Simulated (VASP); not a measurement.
# AlVN (an interface model) in VASP: relaxation of the atoms with LDA

Aim: the relaxation of the atoms of AlVN (an interface model) with LDA.

Everything below comes from runs of VASP 6.6.1. Logs are shortened: lines on timing, memory, paths and dates and some standing lists are left out, and cuts for length are marked.

### Step 1. The crystal as given

The cell holds a interface, 12 atoms: a = 2.861 Å, b = 2.861 Å, c = 25.842 Å, α = 90.00°, β = 90.00°, γ = 90.00°.

The cell was built by a generator and needn't be a form met in nature.

### Step 2. Relaxation of the atoms, LDA

Input file INCAR:

```
PREC = Accurate
ENCUT = 520
EDIFF = 1E-6
ISMEAR = 1
SIGMA = 0.1
LREAL = False
LASPH = True
NELM = 120
ALGO = Fast
ISIF = 2
LWAVE = False
LCHARG = False
LDIPOL = True
IDIPOL = 3
DIPOL = 0.5 0.5 0.451
GGA = CA
IBRION = 2
NSW = 90
EDIFFG = -0.02
KPAR = 4
```

Input file KPOINTS:

```
Automatic mesh
0
Gamma
  11 11 1
```

Input file POSCAR:

```
AlVN
1.0
    2.8614914700      0.0000000000      0.0000000000
    0.0000000000      2.8614914700      0.0000000000
    0.0000000000      0.0000000000     25.8419413100
V N Al
4 4 4
Selective dynamics
Direct
    0.0000000000      0.0000000000      0.2321807000  F F F
    0.5000000000      0.5000000000      0.3104790000  T T T
    0.0000000000      0.0000000000      0.3887772900  T T T
    0.5000000000      0.5000000000      0.4670755900  T T T
    0.5000000000      0.5000000000      0.2321807000  F F F
    0.0000000000      0.0000000000      0.3104790000  T T T
    0.5000000000      0.5000000000      0.3887772900  T T T
    0.0000000000      0.0000000000      0.4670755900  T T T
    0.0000000000      0.0000000000      0.5405994800  T T T
    0.5000000000      0.5000000000      0.6163407000  T T T
    0.0000000000      0.0000000000      0.6920819200  T T T
    0.5000000000      0.5000000000      0.7678193000  T T T
```

Potentials or basis: VASP PAW LDA potentials, release 64 (V_sv, N, Al).

Run with:

```bash
$ cat potpaw_LDA.64/V_sv/POTCAR potpaw_LDA.64/N/POTCAR potpaw_LDA.64/Al/POTCAR > POTCAR
$ mpirun -np 4 vasp_std > vasp.out
```

OUTCAR:

```text
PREC = Accurate
   ENCUT = 520
   EDIFF = 1E-6
   ISMEAR = 1
   LREAL = False
   LASPH = True
   NELM = 120
   ISIF = 2
   GGA = CA
   IBRION = 2
   NSW = 90
   EDIFFG = -0.02

 ion  position               nearest neighbor table
   1  0.000  0.000  0.232-   5 2.02   5 2.02   5 2.02   5 2.02   6 2.02   2 2.86   2 2.86   2 2.86
                             2 2.86
   2  0.500  0.500  0.310-   7 2.02   6 2.02   6 2.02   6 2.02   6 2.02   5 2.02   3 2.86   3 2.86
                             3 2.86   3 2.86   1 2.86   1 2.86   1 2.86   1 2.86
   3  0.000  0.000  0.389-   6 2.02   7 2.02   7 2.02   7 2.02   7 2.02   8 2.02   2 2.86   2 2.86
                             2 2.86   2 2.86   4 2.86   4 2.86   4 2.86   4 2.86
   4  0.500  0.500  0.467-   8 2.02   8 2.02   8 2.02   8 2.02   7 2.02   9 2.78   9 2.78   9 2.78
                             9 2.78   3 2.86   3 2.86   3 2.86   3 2.86
   5  0.500  0.500  0.232-   1 2.02   1 2.02   1 2.02   1 2.02   2 2.02
   6  0.000  0.000  0.310-   3 2.02   2 2.02   2 2.02   2 2.02   2 2.02   1 2.02
   7  0.500  0.500  0.389-   2 2.02   3 2.02   3 2.02   3 2.02   3 2.02   4 2.02
   8  0.000  0.000  0.467-   9 1.90   4 2.02   4 2.02   4 2.02   4 2.02   3 2.02
   9  0.000  0.000  0.541-   8 1.90   4 2.78   4 2.78   4 2.78   4 2.78  10 2.82  10 2.82  10 2.82
                            10 2.82
  10  0.500  0.500  0.616-  11 2.82  11 2.82  11 2.82  11 2.82   9 2.82   9 2.82   9 2.82   9 2.82

  11  0.000  0.000  0.692-  12 2.82  12 2.82  12 2.82  12 2.82  10 2.82  10 2.82  10 2.82  10 2.82

  12  0.500  0.500  0.768-  11 2.82  11 2.82  11 2.82  11 2.82

  LATTYP: Found a simple tetragonal cell.
 ALAT       =     2.8614914700
 C/A-ratio  =     9.0309342456

  Lattice vectors:

 A1 = (   2.8614914700,   0.0000000000,   0.0000000000)
 A2 = (   0.0000000000,   2.8614914700,   0.0000000000)
 A3 = (   0.0000000000,   0.0000000000,  25.8419413100)

Analysis of symmetry for initial positions (statically):
=====================================================================
 Subroutine PRICEL returns:
 Original cell was already a primitive cell.

 Routine SETGRP: Setting up the symmetry group for a
 simple tetragonal supercell.

 Subroutine GETGRP returns: Found  8 space group operations
 (whereof  8 operations were pure point group operations)
 out of a pool of 16 trial point group operations.

The static configuration has the point symmetry C_4v.

Analysis of symmetry for dynamics (positions and initial velocities):
=====================================================================
 Subroutine PRICEL returns:
 Original cell was already a primitive cell.

 Routine SETGRP: Setting up the symmetry group for a
 simple tetragonal supercell.

 Subroutine GETGRP returns: Found  8 space group operations
 (whereof  8 operations were pure point group operations)
 out of a pool of 16 trial point group operations.

[... 183 lines left out ...]

------------------------ aborting loop because EDIFF is reached ----------------------------------------

  FORCE on cell =-STRESS in cart. coord.  units (eV):
  Direction    XX          YY          ZZ          XY          YZ          ZX
  --------------------------------------------------------------------------------------
  -------------------------------------------------------------------------------------
  Total       -4.7400021     -4.7400021     -0.2057866      0.0000000      0.0000000      0.0000000
  in kB      -35.8904641    -35.8904641     -1.5581798      0.0000000      0.0000000      0.0000000
  external PRESSURE =     -24.4463693 kB  Pullay stress =       0.0000000 kB
[... 27 lines left out ...]
  FREE ENERGIE OF THE ION-ELECTRON SYSTEM (eV)
  ---------------------------------------------------
  free  energy   TOTEN  =      -100.9385001048 eV

  energy  without entropy=     -100.9366456079  energy(sigma->0) =     -100.93788194

 dipolmoment           0.000000      0.000000     -0.010857 electrons x Angstroem

--------------------------------------- Ionic step        2  -------------------------------------------

 number of electron      83.9999968 magnetization

------------------------ aborting loop because EDIFF is reached ----------------------------------------
[... 81 lines left out ...]
  FREE ENERGIE OF THE ION-ELECTRON SYSTEM (eV)
  ---------------------------------------------------
  free  energy   TOTEN  =      -101.1415457493 eV

  energy  without entropy=     -101.1402339877  energy(sigma->0) =     -101.14110850

[... ionic steps 4 to 21 ...]

--------------------------------------- Ionic step       22  -------------------------------------------

 number of electron      83.9999965 magnetization

------------------------ aborting loop because EDIFF is reached ----------------------------------------
[... 87 lines left out ...]
--------------------------------------- Ionic step       24  -------------------------------------------

 number of electron      83.9999966 magnetization

 dipolmoment           0.000000      0.000000      0.033501 electrons x Angstroem

 Free energy of the ion-electron system (eV)
  ---------------------------------------------------
  ext. energy  EPLUGINS =         0.00000000
  ---------------------------------------------------
  free energy    TOTEN  =      -101.24957018 eV

  energy without entropy =     -101.25393271  energy(sigma->0) =     -101.25102435

 E-fermi :   4.8901     XC(G=0):  -8.4442

 val. band max:        4.8479797490   @ k =   0.3636   0.0909   0.0000
 cond. band min:       4.9010046336   @ k =   0.1818   0.0909   0.0000
 fundamental gap:      0.0530248846
 Fermi energy:         4.8901137665

 k-point     1 :       0.0000    0.0000    0.0000
  band No.  band energies     occupation
      1     -59.6351      2.00000
      2     -59.5683      2.00000
      3     -59.5379      2.00000
      4     -59.4282      2.00000
      5     -34.0881      2.00000
      6     -33.9254      2.00000
[... 1102 lines left out ...]
     49       5.9452     -0.00000
     50       6.1707     -0.00000

------------------------ aborting loop because EDIFF is reached ----------------------------------------

 vacuum level on the upper side and lower side of the slab       (xc-potential included)        -0.320        -0.830

  FORCE on cell =-STRESS in cart. coord.  units (eV):
  Direction    XX          YY          ZZ          XY          YZ          ZX
  --------------------------------------------------------------------------------------
  -------------------------------------------------------------------------------------
  Total       -5.4960443     -5.4960443      0.0057968      0.0000000      0.0000000      0.0000000
  in kB      -41.6150822    -41.6150822      0.0438925      0.0000000      0.0000000      0.0000000
  external PRESSURE =     -27.7287573 kB  Pullay stress =       0.0000000 kB
[... 27 lines left out ...]
  FREE ENERGIE OF THE ION-ELECTRON SYSTEM (eV)
  ---------------------------------------------------
  free  energy   TOTEN  =      -101.2495701752 eV

  energy  without entropy=     -101.2539327103  energy(sigma->0) =     -101.25102435

 reached required accuracy - stopping structural energy minimisation

 vacuum level on the upper side and lower side of the slab         8.668         8.142
```

CONTCAR:

```text
AlVN
   1.00000000000000
     2.8614914699999998    0.0000000000000000    0.0000000000000000
     0.0000000000000000    2.8614914699999998    0.0000000000000000
     0.0000000000000000    0.0000000000000000   25.8419413099999993
  V               N               Al
     4     4     4
Selective dynamics
Direct
[... 13 lines left out ...]
  0.00000000E+00  0.00000000E+00  0.00000000E+00
  0.00000000E+00  0.00000000E+00  0.00000000E+00
  0.00000000E+00  0.00000000E+00  0.00000000E+00
  0.00000000E+00  0.00000000E+00  0.00000000E+00
  0.00000000E+00  0.00000000E+00  0.00000000E+00
  0.00000000E+00  0.00000000E+00  0.00000000E+00
  0.00000000E+00  0.00000000E+00  0.00000000E+00
  0.00000000E+00  0.00000000E+00  0.00000000E+00
  0.00000000E+00  0.00000000E+00  0.00000000E+00
  0.00000000E+00  0.00000000E+00  0.00000000E+00
  0.00000000E+00  0.00000000E+00  0.00000000E+00
  0.00000000E+00  0.00000000E+00  0.00000000E+00
```

Wall time 13 min (4 MPI ranks of Intel Xeon 6975P-C (Granite Rapids), shared host); peak memory 0.37 GiB.

What came out:

```yaml
Free_energy: -101.2496 eV
Energy_gained_by_relaxing: 25.9 meV/atom
Ionic_steps: 24
Band_gap_on_the_k_mesh: none (metal or under the smearing width)
```

The path:
| step | energy change (eV) | largest force (eV/Å) | pressure (GPa) |
| --- | --- | --- | --- |
| 1 | 0.0000 | 2.7992 | -2.44 |
| 2 | -0.1838 | 2.3947 | -2.27 |
| 3 | -0.2030 | 2.1647 | -2.02 |
| 4 | -0.2766 | 1.8867 | -2.01 |
| 5 | -0.2850 | 1.9711 | -1.93 |
| 6 | -0.3017 | 2.0811 | -2.19 |
| 7 | -0.3019 | 2.0942 | -2.22 |
| 8 | -0.3049 | 2.1268 | -2.18 |
| 9 | -0.3049 | 2.1244 | -2.19 |
| 10 | -0.3058 | 2.1168 | -2.20 |
| 11 | -0.3062 | 2.1078 | -2.21 |
| 12 | -0.3063 | 2.1055 | -2.19 |
| 13 | -0.3068 | 2.1250 | -2.21 |
| 14 | -0.3069 | 2.1351 | -2.24 |
| 15 | -0.3073 | 2.1443 | -2.27 |
| 16 | -0.3076 | 2.1576 | -2.27 |
| 17 | -0.3079 | 2.1514 | -2.29 |
| 18 | -0.3086 | 2.1354 | -2.35 |
| 19 | -0.3093 | 2.1039 | -2.49 |
| 20 | -0.3099 | 2.0878 | -2.56 |
| 21 | -0.3103 | 2.0631 | -2.68 |
| 22 | -0.3107 | 2.0589 | -2.72 |
| 23 | -0.3109 | 2.0598 | -2.75 |
| 24 | -0.3111 | 2.0594 | -2.77 |

Final structure:
```cif
data_structure
_symmetry_space_group_name_H-M 'P 1'
_symmetry_Int_Tables_number 1
_cell_length_a 2.8615
_cell_length_b 2.8615
_cell_length_c 25.8419
_cell_angle_alpha 90.000
_cell_angle_beta 90.000
_cell_angle_gamma 90.000
_cell_volume 211.60
loop_
_atom_site_label
_atom_site_type_symbol
_atom_site_fract_x
_atom_site_fract_y
_atom_site_fract_z
_atom_site_occupancy
V1 V 0.00000 0.00000 0.23218 1
V2 V 0.50000 0.50000 0.30755 1
V3 V 0.00000 0.00000 0.39096 1
V4 V 0.50000 0.50000 0.46106 1
N1 N 0.50000 0.50000 0.23218 1
N2 N 0.00000 0.00000 0.30779 1
N3 N 0.50000 0.50000 0.38683 1
N4 N 0.00000 0.00000 0.47126 1
Al1 Al 0.00000 0.00000 0.54639 1
Al2 Al 0.50000 0.50000 0.61970 1
Al3 Al 0.00000 0.00000 0.69578 1
Al4 Al 0.50000 0.50000 0.77178 1
```

Caveat: the run has no spin polarisation.
